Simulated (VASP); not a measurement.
All values below come from PBE GGA, VASP's PBE PAW potentials (set 64) (plane waves; VASP).

A VASP calculation is set up with these files.

**KPOINTS**
```
Automatic mesh
0
Gamma
1 1 1
0 0 0
```

File POSCAR:
```
Ga32As31S
1.0
 11.5222104212   0.0000000000   0.0000000000
  0.0000000000  11.5222104212   0.0000000000
  0.0000000000   0.0000000000  11.5222104212
Ga As S
32 31 1
direct
  0.5000000000   0.0000000000   0.0000000000
  0.7500000000   0.2500000000   0.0000000000
  0.7500000000   0.0000000000   0.2500000000
  0.0000000000   0.0000000000   0.0000000000
  0.2500000000   0.2500000000   0.0000000000
  0.5000000000   0.5000000000   0.0000000000
  0.7500000000   0.7500000000   0.0000000000
  0.2500000000   0.0000000000   0.2500000000
  0.5017910000   0.2543520000   0.2512100000
  0.7456170000   0.4962150000   0.2506040000
  0.5000000000   0.0000000000   0.5000000000
  0.7462370000   0.2480720000   0.4963340000
  0.7500000000   0.0000000000   0.7500000000
  0.0000000000   0.5000000000   0.0000000000
  0.2500000000   0.7500000000   0.0000000000
  0.0000000000   0.2500000000   0.2500000000
  0.2500000000   0.5000000000   0.2500000000
  0.5000000000   0.7500000000   0.2500000000
  0.0000000000   0.0000000000   0.5000000000
  0.2500000000   0.2500000000   0.5000000000
  0.4981490000   0.5003530000   0.4965860000
  0.7500000000   0.7500000000   0.5000000000
  0.2500000000   0.0000000000   0.7500000000
  0.5000000000   0.2500000000   0.7500000000
  0.7500000000   0.5000000000   0.7500000000
  0.0000000000   0.7500000000   0.2500000000
  0.0000000000   0.5000000000   0.5000000000
  0.2500000000   0.7500000000   0.5000000000
  0.0000000000   0.2500000000   0.7500000000
  0.2500000000   0.5000000000   0.7500000000
  0.5000000000   0.7500000000   0.7500000000
  0.0000000000   0.7500000000   0.7500000000
  0.6250000000   0.1250000000   0.1250000000
  0.8750000000   0.3750000000   0.1250000000
  0.8750000000   0.1250000000   0.3750000000
  0.1250000000   0.1250000000   0.1250000000
  0.3750000000   0.3750000000   0.1250000000
  0.6250000000   0.6250000000   0.1250000000
  0.8750000000   0.8750000000   0.1250000000
  0.3750000000   0.1250000000   0.3750000000
  0.8750000000   0.6250000000   0.3750000000
  0.6250000000   0.1250000000   0.6250000000
  0.8750000000   0.3750000000   0.6250000000
  0.8750000000   0.1250000000   0.8750000000
  0.1250000000   0.6250000000   0.1250000000
  0.3750000000   0.8750000000   0.1250000000
  0.1250000000   0.3750000000   0.3750000000
  0.3750000000   0.6250000000   0.3750000000
  0.6250000000   0.8750000000   0.3750000000
  0.1250000000   0.1250000000   0.6250000000
  0.3750000000   0.3750000000   0.6250000000
  0.6250000000   0.6250000000   0.6250000000
  0.8750000000   0.8750000000   0.6250000000
  0.3750000000   0.1250000000   0.8750000000
  0.6250000000   0.3750000000   0.8750000000
  0.8750000000   0.6250000000   0.8750000000
  0.1250000000   0.8750000000   0.3750000000
  0.1250000000   0.6250000000   0.6250000000
  0.3750000000   0.8750000000   0.6250000000
  0.1250000000   0.3750000000   0.8750000000
  0.3750000000   0.6250000000   0.8750000000
  0.6250000000   0.8750000000   0.8750000000
  0.1250000000   0.8750000000   0.8750000000
  0.6207370000   0.3718100000   0.3762860000
```

INCAR:
```
! general
SYSTEM   =  Ga32As31S
PREC     =  Normal
ENCUT    =  400   ! plane-wave cut-off (eV)
LREAL    =  Auto
LASPH    =  .True.
ISYM     =  0
NELECT   =  260.0

! electronic loop
EDIFF    =  1E-5   ! SCF stop (eV)
NELM     =  100   ! most electronic steps
NELMIN   =  4
ALGO     =  Fast
LMAXMIX  =  4   ! l cut-off of mixed one-centre charges

! smearing
ISMEAR   =  0   ! Gaussian
SIGMA    =  0.05   ! width (eV)

! functional
GGA      =  PE   ! PBE

! ions
IBRION   =  2   ! conjugate gradients
NSW      =  60   ! most ionic steps
ISIF     =  2   ! forces and stress, cell fixed
EDIFFG   =  -0.03   ! ionic stop

! output
LWAVE    =  .False.
LCHARG   =  .False.
```

POTCAR, in this order: Ga As S (PBE.64 set). Program: vasp_gam.

Output of the run:

**OUTCAR**
```
 ion  position               nearest neighbor table
   1  0.500  0.000  0.000-  33 2.49  46 2.49  54 2.49  62 2.49
   2  0.750  0.250  0.000-  33 2.49  34 2.49  44 2.49  55 2.49
   3  0.750  0.000  0.250-  33 2.49  35 2.49  39 2.49  49 2.49
   4  0.000  0.000  0.000-  36 2.49  39 2.49  44 2.49  63 2.49
   5  0.250  0.250  0.000-  36 2.49  37 2.49  54 2.49  60 2.49
   6  0.500  0.500  0.000-  37 2.49  38 2.49  55 2.49  61 2.49
   7  0.750  0.750  0.000-  38 2.49  39 2.49  56 2.49  62 2.49
   8  0.250  0.000  0.250-  36 2.49  40 2.49  46 2.49  57 2.49
   9  0.502  0.254  0.251-  64 2.41  37 2.49  33 2.52  40 2.53
  10  0.746  0.496  0.251-  64 2.49  38 2.50  34 2.50  41 2.55
  11  0.500  0.000  0.500-  40 2.49  42 2.49  49 2.49  59 2.49
  12  0.746  0.248  0.496-  64 2.46  42 2.48  35 2.48  43 2.56
  13  0.750  0.000  0.750-  42 2.49  44 2.49  53 2.49  62 2.49
  14  0.000  0.500  0.000-  34 2.49  45 2.49  56 2.49  60 2.49
  15  0.250  0.750  0.000-  45 2.49  46 2.49  61 2.49  63 2.49
  16  0.000  0.250  0.250-  34 2.49  35 2.49  36 2.49  47 2.49
  17  0.250  0.500  0.250-  37 2.49  45 2.49  47 2.49  48 2.49
  18  0.500  0.750  0.250-  38 2.49  46 2.49  48 2.49  49 2.49
  19  0.000  0.000  0.500-  35 2.49  50 2.49  53 2.49  57 2.49
  20  0.250  0.250  0.500-  40 2.49  47 2.49  50 2.49  51 2.49
  21  0.498  0.500  0.497-  48 2.46  64 2.47  51 2.51  52 2.53
  22  0.750  0.750  0.500-  41 2.49  49 2.49  52 2.49  53 2.49
  23  0.250  0.000  0.750-  50 2.49  54 2.49  59 2.49  63 2.49
  24  0.500  0.250  0.750-  42 2.49  51 2.49  54 2.49  55 2.49
  25  0.750  0.500  0.750-  43 2.49  52 2.49  55 2.49  56 2.49
  26  0.000  0.750  0.250-  39 2.49  41 2.49  45 2.49  57 2.49
  27  0.000  0.500  0.500-  41 2.49  43 2.49  47 2.49  58 2.49
  28  0.250  0.750  0.500-  48 2.49  57 2.49  58 2.49  59 2.49
  29  0.000  0.250  0.750-  43 2.49  44 2.49  50 2.49  60 2.49
  30  0.250  0.500  0.750-  51 2.49  58 2.49  60 2.49  61 2.49
  31  0.500  0.750  0.750-  52 2.49  59 2.49  61 2.49  62 2.49
  32  0.000  0.750  0.750-  53 2.49  56 2.49  58 2.49  63 2.49
  33  0.625  0.125  0.125-   1 2.49   2 2.49   3 2.49   9 2.52
  34  0.875  0.375  0.125-   2 2.49  14 2.49  16 2.49  10 2.50
  35  0.875  0.125  0.375-  12 2.48   3 2.49  16 2.49  19 2.49
  36  0.125  0.125  0.125-   4 2.49   5 2.49   8 2.49  16 2.49
  37  0.375  0.375  0.125-   9 2.49   6 2.49   5 2.49  17 2.49
  38  0.625  0.625  0.125-   6 2.49   7 2.49  18 2.49  10 2.50
  39  0.875  0.875  0.125-   3 2.49   4 2.49   7 2.49  26 2.49
...
```

**OSZICAR**
```
       N       E                     dE             d eps       ncg     rms          rms(c)
DAV:   1     0.157783915173E+04    0.15778E+04   -0.94330E+04   326   0.113E+03
DAV:   2    -0.600290842733E+02   -0.16379E+04   -0.15543E+04   417   0.202E+02
DAV:   3    -0.251038342644E+03   -0.19101E+03   -0.18625E+03   396   0.725E+01
DAV:   4    -0.257508891129E+03   -0.64705E+01   -0.64004E+01   380   0.137E+01
DAV:   5    -0.257638640796E+03   -0.12975E+00   -0.12887E+00   388   0.201E+00    0.226E+01
RMM:   6    -0.251510926215E+03    0.61277E+01   -0.88128E+00   326   0.407E+00    0.136E+01
RMM:   7    -0.250764870680E+03    0.74606E+00   -0.13089E+01   326   0.484E+00    0.318E+00
RMM:   8    -0.250623846474E+03    0.14102E+00   -0.22197E+00   326   0.257E+00    0.946E-01
RMM:   9    -0.250576711486E+03    0.47135E-01   -0.20000E-01   334   0.783E-01    0.416E-01
RMM:  10    -0.250579872461E+03   -0.31610E-02   -0.30523E-02   339   0.282E-01    0.473E-01
RMM:  11    -0.250597910872E+03   -0.18038E-01   -0.72982E-02   339   0.333E-01    0.806E-01
RMM:  12    -0.250626022942E+03   -0.28112E-01   -0.54064E-02   330   0.285E-01    0.128E+00
RMM:  13    -0.250598565168E+03    0.27458E-01   -0.19034E-02   326   0.214E-01    0.853E-01
RMM:  14    -0.250764168496E+03   -0.16560E+00   -0.15383E+00   577   0.139E+00    0.249E+00
RMM:  15    -0.250596144195E+03    0.16802E+00   -0.40363E-01   524   0.745E-01    0.814E-01
RMM:  16    -0.250593918390E+03    0.22258E-02   -0.37913E-03   329   0.114E-01    0.713E-01
RMM:  17    -0.250582097760E+03    0.11821E-01   -0.55418E-02   460   0.264E-01    0.752E-02
RMM:  18    -0.250582106968E+03   -0.92085E-05   -0.16047E-03   350   0.620E-02    0.656E-02
RMM:  19    -0.250582151506E+03   -0.44538E-04   -0.36848E-04   342   0.295E-02    0.658E-02
RMM:  20    -0.250582152664E+03   -0.11580E-05   -0.27473E-04   325   0.239E-02    0.275E-02
RMM:  21    -0.250582212057E+03   -0.59393E-04   -0.19383E-04   317   0.164E-02    0.578E-02
RMM:  22    -0.250582127794E+03    0.84263E-04   -0.25560E-04   334   0.215E-02    0.106E-02
RMM:  23    -0.250582131622E+03   -0.38277E-05   -0.54667E-05   281   0.103E-02
   1 F= -.25058213E+03 E0= -.25056620E+03  d E =-.250582E+03
       N       E                     dE             d eps       ncg     rms          rms(c)
DAV:   1    -0.250665832410E+03   -0.83705E-01   -0.17315E+00   348   0.236E+00    0.706E-01
RMM:   2    -0.250674873264E+03   -0.90409E-02   -0.15850E-01   329   0.676E-01    0.350E-01
RMM:   3    -0.250676625641E+03   -0.17524E-02   -0.24048E-02   339   0.280E-01    0.326E-01
RMM:   4    -0.250676500495E+03    0.12515E-03   -0.38917E-03   330   0.117E-01    0.703E-02
RMM:   5    -0.250676596266E+03   -0.95770E-04   -0.10394E-03   357   0.566E-02    0.411E-02
RMM:   6    -0.250676600808E+03   -0.45420E-05   -0.28656E-04   323   0.262E-02    0.252E-02
RMM:   7    -0.250676603663E+03   -0.28549E-05   -0.47019E-05   242   0.122E-02
   2 F= -.25067660E+03 E0= -.25066285E+03  d E =-.944720E-01
       N       E                     dE             d eps       ncg     rms          rms(c)
DAV:   1    -0.250687819713E+03   -0.11219E-01   -0.58507E-01   348   0.137E+00    0.410E-01
RMM:   2    -0.250690776138E+03   -0.29564E-02   -0.53253E-02   329   0.393E-01    0.202E-01
RMM:   3    -0.250691354157E+03   -0.57802E-03   -0.81648E-03   340   0.163E-01    0.186E-01
RMM:   4    -0.250691312349E+03    0.41808E-04   -0.13446E-03   330   0.684E-02    0.387E-02
RMM:   5    -0.250691344969E+03   -0.32620E-04   -0.35352E-04   351   0.329E-02    0.239E-02
RMM:   6    -0.250691347250E+03   -0.22810E-05   -0.97103E-05   277   0.152E-02
   3 F= -.25069135E+03 E0= -.25067847E+03  d E =-.109216E+00
       N       E                     dE             d eps       ncg     rms          rms(c)
DAV:   1    -0.250700113317E+03   -0.87683E-02   -0.24090E-01   345   0.889E-01    0.245E-01
RMM:   2    -0.250701397908E+03   -0.12846E-02   -0.20505E-02   329   0.255E-01    0.721E-02
RMM:   3    -0.250701654178E+03   -0.25627E-03   -0.34958E-03   344   0.108E-01    0.720E-02
RMM:   4    -0.250701622575E+03    0.31602E-04   -0.46577E-04   334   0.431E-02    0.266E-02
RMM:   5    -0.250701630383E+03   -0.78075E-05   -0.15746E-04   327   0.230E-02    0.125E-02
RMM:   6    -0.250701629684E+03    0.69901E-06   -0.37777E-05   234   0.112E-02
   4 F= -.25070163E+03 E0= -.25068994E+03  d E =-.102824E-01
       N       E                     dE             d eps       ncg     rms          rms(c)
DAV:   1    -0.250703145267E+03   -0.15149E-02   -0.11437E-01   348   0.613E-01    0.170E-01
RMM:   2    -0.250703773871E+03   -0.62860E-03   -0.10026E-02   329   0.178E-01    0.510E-02
RMM:   3    -0.250703904219E+03   -0.13035E-03   -0.17273E-03   345   0.759E-02    0.514E-02
RMM:   4    -0.250703887963E+03    0.16256E-04   -0.22871E-04   333   0.302E-02    0.178E-02
RMM:   5    -0.250703892302E+03   -0.43397E-05   -0.75784E-05   292   0.160E-02
   5 F= -.25070389E+03 E0= -.25069294E+03  d E =-.125451E-01
       N       E                     dE             d eps       ncg     rms          rms(c)
DAV:   1    -0.250703894292E+03   -0.63291E-05   -0.57610E-04   380   0.443E-02    0.164E-02
RMM:   2    -0.250703899321E+03   -0.50292E-05   -0.77752E-05   272   0.150E-02    0.914E-03
RMM:   3    -0.250703900836E+03   -0.15147E-05   -0.14045E-05   186   0.683E-03    0.820E-03
RMM:   4    -0.250703900858E+03   -0.22072E-07   -0.21535E-06   135   0.297E-03
   6 F= -.25070390E+03 E0= -.25069297E+03  d E =-.125536E-01
       N       E                     dE             d eps       ncg     rms          rms(c)
DAV:   1    -0.250704981984E+03   -0.10811E-02   -0.59579E-02   326   0.435E-01    0.110E-01
RMM:   2    -0.250705323959E+03   -0.34198E-03   -0.43656E-03   326   0.119E-01    0.338E-02
RMM:   3    -0.250705391106E+03   -0.67147E-04   -0.74041E-04   340   0.517E-02    0.331E-02
RMM:   4    -0.250705390186E+03    0.92035E-06   -0.97242E-05   298   0.205E-02
   7 F= -.25070539E+03 E0= -.25069445E+03  d E =-.148933E-02
```

### OUTCAR
```
------------------------ aborting loop because EDIFF is reached ----------------------------------------
  FORCE on cell =-STRESS in cart. coord.  units (eV):
  Direction    XX          YY          ZZ          XY          YZ          ZX
  --------------------------------------------------------------------------------------
  Total       42.5900123     42.6126475     42.6293535     -0.0357918     -0.2387256     -0.1265239
  in kB       44.6078141     44.6315216     44.6490191     -0.0374876     -0.2500358     -0.1325183
  external PRESSURE =      44.6294516 kB  Pullay stress =       0.0000000 kB
  volume of cell :     1529.70
      direct lattice vectors                 reciprocal lattice vectors
    11.522210421  0.000000000  0.000000000     0.086788903  0.000000000  0.000000000
     0.000000000 11.522210421  0.000000000     0.000000000  0.086788903  0.000000000
     0.000000000  0.000000000 11.522210421     0.000000000  0.000000000  0.086788903
  FREE ENERGIE OF THE ION-ELECTRON SYSTEM (eV)
  ---------------------------------------------------
  free  energy   TOTEN  =      -250.7053901859 eV

  energy  without entropy=     -250.6835081467  energy(sigma->0) =     -250.69444917

 reached required accuracy - stopping structural energy minimisation
```
(Selected blocks of OUTCAR.)

### CONTCAR
```
Ga32As31S
   1.00000000000000
    11.5222104212000005    0.0000000000000000    0.0000000000000000
     0.0000000000000000   11.5222104212000005    0.0000000000000000
     0.0000000000000000    0.0000000000000000   11.5222104212000005
  Ga              As              S
    32    31     1
Direct
     0.4995359039894362    0.0005972732891203    0.0005440459467409
     0.7496469816632713    0.2502560349470673    0.9993324839899760
     0.7494644620982401    0.9992982392742117    0.2501957260751913
     0.0002669561377207    0.9997356042960148    0.9996987880997555
     0.2503405521938420    0.2493573653835666    0.0003426300767846
     0.5003765113695458    0.4998064311845283    0.9991017271781575
     0.7506278646636186    0.7495062140497507    0.0004599951502299
     0.2505179209399302    0.0005311941158603    0.2496084216338203
     0.4980737383047935    0.2489067778555736    0.2481943616987841
     0.7493567310739976    0.4996327462803322    0.2493115729002232
     0.5001540911821737    0.9993001031725490    0.4994099971011403
     0.7504049491805220    0.2474448202876821    0.5007401944737022
     0.7506467686091302    0.0002620842427510    0.7497386783132299
     0.9994339187818032    0.5006202650538741    0.0005259985273113
     0.2497438145322922    0.7502779030542064    0.9997047086256050
     0.0006263886555795    0.2505599163538810    0.2503218550266305
     0.2489406415991612    0.4995463507228987    0.2502338787473772
     0.5005843753471186    0.7509213328123407    0.2501752173818304
     0.9996318167445915    0.0003739230065904    0.5006590927575904
     0.2493855606839001    0.2502920639675967    0.4995381814200078
     0.4973038445573850    0.5019555111654361    0.5011376319006189
     0.7496673451680296    0.7502744373859116    0.4994657243819258
     0.2496884900164118    0.9997153838380861    0.7502702214027696
     0.5003862544638311    0.2506674769257797    0.7506101606501845
     0.7495926286225575    0.4993050114302304    0.7500812982462964
     0.9991745232773656    0.7492085871378416    0.2496527727491790
     0.0000291891862568    0.4994785161622230    0.4995773385600464
     0.2501332266664226    0.7498319610419396    0.5007243706839322
     0.9992049164339323    0.2497309335965266    0.7492096223991624
     0.2503392731361217    0.5004982648931458    0.7496507540870638
     0.4996086008178938    0.7494370509362213    0.7494117449945772
     0.0003074014515916    0.7502972291010064    0.7502824212324681
     0.6252107867095501    0.1256949776961364    0.1255524608203303
     0.8742422717272679    0.3747005958173282    0.1255949706501225
     0.8745918107882629    0.1252767473547981    0.3744673121577322
     0.1250841469116351    0.1250215100480705    0.1250382917626229
     0.3752822898387174    0.3755412073491281    0.1251829806635547
     0.6246449015283031    0.6243832777938069    0.1255013018909832
     0.8750036528769787    0.8748779328102290    0.1249621603969599
     0.3755629212099775    0.1256422182683547    0.3751573833779837
     0.8737829119753090    0.6237767189000812    0.3749042206851353
     0.6244166997188865    0.1251225861015580    0.6246947595932293
     0.8738169500832462    0.3746992960645419    0.6237343969642372
     0.8750461327731048    0.1250242533829013    0.8748412715237573
     0.1247971374185694    0.6250688003552893    0.1249463814977662
     0.3750203419251157    0.8751952801679366    0.1249562675711194
     0.1249393238944782    0.3750136585519719    0.3751187271832463
     0.3750144892115390    0.6249897708786064    0.3742905926601329
     0.6250663028243449    0.8750236811317827    0.3750446308998726
     0.1249013285444804    0.1250461692864065    0.6249935740819865
     0.3752925631984450    0.3747476455431258    0.6245007180698592
     0.6250576273927535    0.6243323620305605    0.6242015044910176
     0.8749843223960948    0.8749997630669566    0.6249242876147538
     0.3750603204879863    0.1250642768521318    0.8750125950588152
     0.6250882980780373    0.3750410166085169    0.8749929289204065
     0.8749334036520174    0.6248943431714196    0.8749002688469589
     0.1248405493978790    0.8749780434190866    0.3749961554928558
     0.1249306184580922    0.6248906760242045    0.6249465936407949
     0.3749791830050856    0.8749157312674954    0.6249890052162383
     0.1248154955878603    0.3749972765904767    0.8749887211797384
     0.3749839718926303    0.6250694563618826    0.8747885087216211
     0.6249745475123556    0.8749471672406147    0.8750766066151277
     0.1250192466392603    0.8750110961419501    0.8750326370727518
     0.6229508107932656    0.3741874567578981    0.3757761682659773
```

OUTCAR:
```
 val. band max:        3.0556864820   @ k =   0.0000   0.0000   0.0000

 cond. band min:       3.1760691631   @ k =   0.0000   0.0000   0.0000


 Fermi energy:         3.1071293081

 k-point     1 :       0.0000    0.0000    0.0000
  band No.  band energies     occupation
      1     -10.9057      2.00000
      2      -9.8882      2.00000
      3      -9.1783      2.00000
      4      -9.1774      2.00000
      5      -9.1755      2.00000
      6      -9.1356      2.00000
      7      -9.1353      2.00000
      8      -8.9891      2.00000
      9      -8.5799      2.00000
     10      -8.5794      2.00000
     11      -8.5741      2.00000
     12      -8.5674      2.00000
     13      -8.5658      2.00000
     14      -8.5646      2.00000
     15      -8.5582      2.00000
     16      -8.5568      2.00000
     17      -8.5546      2.00000
     18      -8.4869      2.00000
     19      -8.4864      2.00000
     20      -8.4683      2.00000
     21      -8.4676      2.00000
     22      -8.4672      2.00000
     23      -8.4098      2.00000
     24      -8.0244      2.00000
     25      -7.8214      2.00000
     26      -7.8212      2.00000
     27      -7.7815      2.00000
     28      -7.7808      2.00000
     29      -7.7793      2.00000
     30      -7.7333      2.00000
     31      -7.7328      2.00000
     32      -7.7321      2.00000
     33      -4.2604      2.00000
     34      -4.2562      2.00000
     35      -4.2514      2.00000
     36      -4.0911      2.00000
     37      -4.0898      2.00000
     38      -4.0880      2.00000
     39      -4.0485      2.00000
     40      -4.0246      2.00000
     41      -4.0231      2.00000
     42      -4.0218      2.00000
     43      -4.0001      2.00000
     44      -3.9992      2.00000
     45      -3.9981      2.00000
     46      -3.3289      2.00000
     47      -3.2191      2.00000
     48      -3.2175      2.00000
     49      -3.2142      2.00000
     50      -3.1284      2.00000
     51      -3.1280      2.00000
...
```

The cell is charged, with a uniform compensating background, so its total energy and pressure are not those of an isolated defect or a neutral crystal. The donor's electron and the three added ones fill states above the valence bands of GaAs: the printed "val. band max" and "cond. band min" are the highest filled and lowest nearly empty levels, not the host's band edges, and their spacing is not its gap. The supercell is sampled at Γ alone, which is coarse: total energies, pressure and levels can be off, energies of defects by several tenths of an eV.

The cell is a supercell with a defect, built from GaAs (zinc blende): S_As, charge -3. The run is not spin-polarised, so no state with unpaired spins was tried.
